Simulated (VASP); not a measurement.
Input:

```yaml
crystal:
  lattice:
    - [1.61445, -2.79630, 0.05593]
    - [1.61445, 2.79630, -0.05593]
    - [0.00000, -0.10347, 5.17331]
  atoms:
    - { symbol: Zr, position: [0.33333, 0.66667, 0.25000] }
    - { symbol: Zr, position: [0.66667, 0.33333, 0.75000] }
```

Computed with PBE GGA, VASP's PBE PAW potentials (set 64) (plane waves; VASP). Settings: 480 eV cut-off, 12×12×8 Γ-centred mesh, first-order Methfessel-Paxton smearing of 0.10 eV, potentials Zr_sv.

**Question.** Give the stress tensor in GPa (positive for a compressed cell).

**Answer.** 
```
0.20  0.00  0.00
0.00  0.40  1.05
0.00  1.05  0.09
```
The pressure is its mean diagonal, 0.23 GPa.

The compound is Zr in the hcp structure. This cell was strained or had an atom moved on purpose.
